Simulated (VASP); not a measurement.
# MoSeS in VASP: single point with PBEsol

Aim: the single point of MoSeS with PBEsol.

Program: VASP 6.6.1. These are calculated values, not measurements. Logs are shortened: lines on timing, memory, paths and dates and some standing lists are left out, and cuts for length are marked.

### 1 The cell of the first run

The cell holds a sheet with vacuum, 3 atoms: a = 3.203 Å, b = 3.203 Å, c = 30.200 Å, α = 90.00°, β = 90.00°, γ = 120.00°.

### 2 Single point, PBEsol

File INCAR:

```
PREC = Accurate
ENCUT = 400
EDIFF = 1E-6
ISMEAR = 0
SIGMA = 0.03
LREAL = False
LASPH = True
NELM = 120
ALGO = Normal
ISIF = 2
LWAVE = False
LCHARG = False
LDIPOL = True
IDIPOL = 3
DIPOL = 0.5 0.5 0.284
GGA = PS
NBANDS = 20
GGA_COMPAT = False
NELMDL = -8
```

File KPOINTS:

```
Automatic mesh
0
Gamma
  12 12 1
```

File POSCAR:

```
MoSeS
1.0
    3.2029167467      0.0000000000      0.0000000000
   -1.6014583733      2.7738072688      0.0000000000
    0.0000000000      0.0000000000     30.1999999990
S Mo Se
1 1 1
Direct
    0.6666666667      0.3333333333      0.2316096682
    0.3333333333      0.6666666667      0.2820905334
    0.6666666667      0.3333333333      0.3382865534
```

Potentials or basis: VASP PAW PBE potentials, release 64 (S, Mo_sv, Se).

Started as:

```
$ cat potpaw_PBE.64/S/POTCAR potpaw_PBE.64/Mo_sv/POTCAR potpaw_PBE.64/Se/POTCAR > POTCAR
$ mpirun -np 1 vasp_std > vasp.out
```

OUTCAR:

```text
PREC = Accurate
   ENCUT = 400
   EDIFF = 1E-6
   ISMEAR = 0
   LREAL = False
   LASPH = True
   NELM = 120
   ISIF = 2
   GGA = PS
   NELMDL = -8

 ion  position               nearest neighbor table
   1  0.667  0.333  0.232-   2 2.40   2 2.40   2 2.40
   2  0.333  0.667  0.282-   1 2.40   1 2.40   1 2.40   3 2.51   3 2.51   3 2.51
   3  0.667  0.333  0.338-   2 2.51   2 2.51   2 2.51

  LATTYP: Found a hexagonal cell.
 ALAT       =     3.2029167467
 C/A-ratio  =     9.4289057092

  Lattice vectors:

 A1 = (   3.2029167467,   0.0000000000,   0.0000000000)
 A2 = (  -1.6014583733,   2.7738072688,   0.0000000000)
 A3 = (   0.0000000000,   0.0000000000,  30.1999999990)

Analysis of symmetry for initial positions (statically):
=====================================================================
 Subroutine PRICEL returns:
 Original cell was already a primitive cell.

 Routine SETGRP: Setting up the symmetry group for a
 hexagonal supercell.

 Subroutine GETGRP returns: Found  6 space group operations
 (whereof  6 operations were pure point group operations)
 out of a pool of 24 trial point group operations.

The static configuration has the point symmetry C_3v.

Analysis of symmetry for dynamics (positions and initial velocities):
=====================================================================
 Subroutine PRICEL returns:
 Original cell was already a primitive cell.

 Routine SETGRP: Setting up the symmetry group for a
 hexagonal supercell.

 Subroutine GETGRP returns: Found  6 space group operations
 (whereof  6 operations were pure point group operations)
 out of a pool of 24 trial point group operations.

The dynamic configuration has the point symmetry C_3v.

 Subroutine INISYM returns: Found  6 space group operations
 (whereof  6 operations are pure point group operations),
 and found     1 'primitive' translations

----------------------------------------------------------------------------------------

                                     Primitive cell

  volume of cell :     268.3051

  direct lattice vectors                    reciprocal lattice vectors
     3.202916747  0.000000000  0.000000000     0.312215421  0.180257657  0.000000000
    -1.601458373  2.773807269  0.000000000     0.000000000  0.360515315  0.000000000
     0.000000000  0.000000000 30.199999999     0.000000000  0.000000000  0.033112583

  length of vectors
     3.202916747  3.202916747 30.199999999     0.360515315  0.360515315  0.033112583

  position of ions in fractional coordinates (direct lattice)
     0.666666667  0.333333333  0.231609668
     0.333333333  0.666666667  0.282090533
     0.666666667  0.333333333  0.338286553

  ion indices of the primitive-cell ions
   primitive index   ion index
                 1           1
                 2           2
                 3           3

----------------------------------------------------------------------------------------

 KPOINTS: Automatic mesh

Automatic generation of k-mesh.
 Grid dimensions read from file:
 generate k-points for:   12   12    1

 Generating k-lattice:

  Cartesian coordinates                     Fractional coordinates (reciprocal lattice)
     0.026017952  0.015021471  0.000000000     0.083333333  0.000000000  0.000000000
     0.000000000  0.030042943  0.000000000     0.000000000  0.083333333  0.000000000
     0.000000000  0.000000000  0.033112583     0.000000000  0.000000000  1.000000000

  Length of vectors
     0.030042943  0.030042943  0.033112583

  Shift w.r.t. Gamma in fractional coordinates (k-lattice)
     0.000000000  0.000000000  0.000000000

 Subroutine IBZKPT returns following result:
 ===========================================

 Found     19 irreducible k-points:

 Following reciprocal coordinates:
            Coordinates               Weight
  0.000000  0.000000  0.000000      1.000000
  0.083333  0.000000  0.000000      6.000000
  0.166667  0.000000  0.000000      6.000000
  0.250000  0.000000  0.000000      6.000000
  0.333333  0.000000  0.000000      6.000000
  0.416667  0.000000  0.000000      6.000000
[... 11 lines left out ...]
  0.333333  0.250000  0.000000     12.000000
  0.333333  0.333333  0.000000      2.000000
   k-points           NKPTS =     19   k-points in BZ     NKDIM =     19   number of bands    NBANDS=     20
   number of dos      NEDOS =    301   number of ions     NIONS =      3
   total plane-waves  NPLWV = 115200
   dimension x,y,z NGX =    24 NGY =   24 NGZ =  200
   dimension x,y,z NGXF=    48 NGYF=   48 NGZF=  400
   ions per type =               1   1   1
   NGX,Y,Z   is equivalent  to a cutoff of  12.46, 12.46, 11.01 a.u.
   NGXF,Y,Z  is equivalent  to a cutoff of  24.91, 24.91, 22.02 a.u.
 SYSTEM =  unknown system
   PREC   = accura    normal or accurate (medium, high low for compatibility)
   ISTART =      0    job   : 0-new  1-cont  2-samecut
   ICHARG =      2    charge: 1-file 2-atom 10-const
   ISPIN  =      1    spin polarized calculation?
   LNONCOLLINEAR =      F non collinear calculations
   LSORBIT =      F    spin-orbit coupling
   LASPH  =      T    aspherical Exc in radial PAW
   ENCUT  =  400.0 eV  29.40 Ry    5.42 a.u.   5.22  5.22 49.25*2*pi/ulx,y,z
   NELM   =    120;   NELMIN=  2; NELMDL= -8     # of ELM steps
   EDIFF  = 0.1E-05   stopping-criterion for ELM
   LREAL  =      F    real-space projection
   EDIFFG = 0.1E-04   stopping-criterion for IOM
   NSW    =      0    number of steps for IOM
   IBRION =     -1    ionic relax: 0-MD 1-quasi-New 2-CG
   NFREE  =      0    steps in history (QN), initial steepest desc. (CG)
   ISIF   =      2    stress and relaxation
   ISYM   =      2    0-nonsym 1-usesym 2-fastsym
   POTIM  = 0.5000    time-step for ionic-motion
   TEBEG  =    0.0;   TEEND  =   0.0 temperature during run
   PSTRESS=    0.0 pullay stress
   NELECT =      26.0000    total number of electrons
   NUPDOWN=      -1.0000    fix difference up-down
   EMIN   =  10.00;   EMAX   =-10.00  energy-range for DOS
   EFERMI =   0.00;   METHOD = LEGACY
   ISMEAR =     0;   SIGMA  =   0.03  broadening in eV -4-tet -1-fermi 0-gaus
   EFERMI_NEDOS =   21; number of points for ismear=-14 and -15
   IALGO  =     38    algorithm
   IMIX   =      4    mixing-type and parameters
     AMIX     =   0.40;   BMIX     =  1.00
     AMIX_MAG =   1.60;   BMIX_MAG =  1.00
  volume/ion in A,a.u.               =      89.44       603.54
  Fermi-wavevector in a.u.,A,eV,Ry     =   0.751951  1.420982  7.693150  0.565431
  Thomas-Fermi vector in A             =   1.849050
   LORBIT       =      0    0 simple, 1 ext, 2 COOP (PROOUT), +10 PAW based schemes
   GGA     = PS    functional components
   LHFCALC =     F    Hartree Fock is set to
   AEXX    =    0.0000 exact exchange contribution
   IVDW    =     0    specifies the selected vdW correction
   LEPSILON=     F    determine dielectric tensor
   LRPA    =     F    only Hartree local field effects (RPA)
 non-spin polarized calculation
 Gauss-broadening in eV      SIGMA  =   0.03
  energy-cutoff  :      400.00
  volume of cell :      268.31
 maximum number of plane-waves:      4920
 NGX is ok and might be reduce to    24
   NGX = 11   NGY = 11   NGZ = 99

 number of electron      26.0000001 magnetization

 dipolmoment           0.000000      0.000000     -0.034561 electrons x Angstroem

 Free energy of the ion-electron system (eV)
  ---------------------------------------------------
  ext. energy  EPLUGINS =         0.00000000
  ---------------------------------------------------
  free energy    TOTEN  =       -22.48028995 eV

  energy without entropy =      -22.48028995  energy(sigma->0) =      -22.48028995

 E-fermi :  -2.9590     XC(G=0):  -2.6399

 val. band max:       -3.1294207692   @ k =   0.3333   0.3333   0.0000
 cond. band min:      -1.4254016049   @ k =   0.3333   0.3333   0.0000
 fundamental gap:      1.7040191643
 Fermi energy:        -2.9590002135

 k-point     1 :       0.0000    0.0000    0.0000
  band No.  band energies     occupation
      1     -63.7862      2.00000
      2     -38.0051      2.00000
      3     -37.7628      2.00000
      4     -37.7628      2.00000
      5     -17.4994      2.00000
      6     -16.1270      2.00000
[... 12 lines left out ...]
     19       2.3834      0.00000
     20       2.5360      0.00000

 k-point     2 :       0.0833    0.0000    0.0000
  band No.  band energies     occupation
      1     -63.7839      2.00000
      2     -38.0002      2.00000
      3     -37.7873      2.00000
      4     -37.7684      2.00000
      5     -17.3950      2.00000
      6     -16.0756      2.00000
[... 12 lines left out ...]
     19       2.5348      0.00000
     20       2.6933      0.00000

 k-point     3 :       0.1667    0.0000    0.0000
  band No.  band energies     occupation
      1     -63.7774      2.00000
      2     -37.9867      2.00000
      3     -37.8537      2.00000
      4     -37.7836      2.00000
      5     -17.0962      2.00000
      6     -15.9294      2.00000
[... 12 lines left out ...]
     19       2.9458      0.00000
     20       3.0943      0.00000

 k-point     4 :       0.2500    0.0000    0.0000
  band No.  band energies     occupation
      1     -63.7686      2.00000
      2     -37.9683      2.00000
      3     -37.9430      2.00000
      4     -37.8043      2.00000
      5     -16.6484      2.00000
      6     -15.7134      2.00000
[... 314 lines left out ...]
 k-point    18 :       0.3333    0.2500    0.0000
  band No.  band energies     occupation
      1     -63.7477      2.00000
      2     -38.0573      2.00000
      3     -37.9480      2.00000
      4     -37.9243      2.00000
      5     -15.3327      2.00000
      6     -15.0534      2.00000
[... 12 lines left out ...]
     19       4.8218      0.00000
     20       5.9463      0.00000

 k-point    19 :       0.3333    0.3333    0.0000
  band No.  band energies     occupation
      1     -63.7465      2.00000
      2     -38.0309      2.00000
      3     -37.9892      2.00000
      4     -37.9218      2.00000
      5     -15.2505      2.00000
      6     -15.0013      2.00000
[... 12 lines left out ...]
     19       4.0586      0.00000
     20       6.3249      0.00000

------------------------ aborting loop because EDIFF is reached ----------------------------------------

 vacuum level on the upper side and lower side of the slab       (xc-potential included)        -0.353         0.337

  FORCE on cell =-STRESS in cart. coord.  units (eV):
  Direction    XX          YY          ZZ          XY          YZ          ZX
  --------------------------------------------------------------------------------------
  -------------------------------------------------------------------------------------
  Total       -0.0273567     -0.0273567     -0.0098357     -0.0000000      0.0000000      0.0000000
  in kB       -0.1633600     -0.1633600     -0.0587334     -0.0000000      0.0000000      0.0000000
  external PRESSURE =      -0.1284844 kB  Pullay stress =       0.0000000 kB

 VOLUME and BASIS-vectors are now :
 -----------------------------------------------------------------------------
  energy-cutoff  :      400.00
  volume of cell :      268.31
      direct lattice vectors                 reciprocal lattice vectors
     3.202916747  0.000000000  0.000000000     0.312215421  0.180257657  0.000000000
    -1.601458373  2.773807269  0.000000000     0.000000000  0.360515315  0.000000000
     0.000000000  0.000000000 30.199999999     0.000000000  0.000000000  0.033112583

 POSITION                                       TOTAL-FORCE (eV/Angst)
 -----------------------------------------------------------------------------------
      1.60146      0.92460      6.99461        -0.000000      0.000000     -0.008455
     -0.00000      1.84920      8.51913         0.000000     -0.000000     -0.045770
      1.60146      0.92460     10.21625         0.000000     -0.000000      0.054225
 -----------------------------------------------------------------------------------
    total drift:                                0.000000     -0.000000      0.000702

  FREE ENERGIE OF THE ION-ELECTRON SYSTEM (eV)
  ---------------------------------------------------
  free  energy   TOTEN  =       -22.4802899470 eV

  energy  without entropy=      -22.4802899470  energy(sigma->0) =      -22.48028995

 vacuum level on the upper side and lower side of the slab         2.180         2.884
```

It took 2.6 min on 1 thread of Intel Xeon 8481C, shared host; peak memory 0.34 GiB.

Results:

| Item | Value |
| --- | --- |
| Free energy | -22.4803 eV |
| Largest force | 0.054 eV/Å |
| Band gap on the k mesh | 1.70 eV |

Forces in eV/Å, atoms in the order of the input:
```
S    0.000  0.000 -0.008
Mo   0.000  0.000 -0.046
Se   0.000  0.000  0.054
```

Levels at points of the mesh, in eV from the valence-band top:
| k point | band 11 | band 12 | band 13 | band 14 | band 15 | band 16 |
| --- | --- | --- | --- | --- | --- | --- |
| (0.00, 0.00, 0.00) | -1.16 | -1.16 | -0.08 | 2.96 | 2.96 | 3.33 |
| (0.50, 0.00, 0.00) | -1.93 | -0.66 | -0.65 | 2.24 | 2.65 | 3.80 |

Caveat: the PAW data sets were made with another functional, which shifts forces and pressure a little.
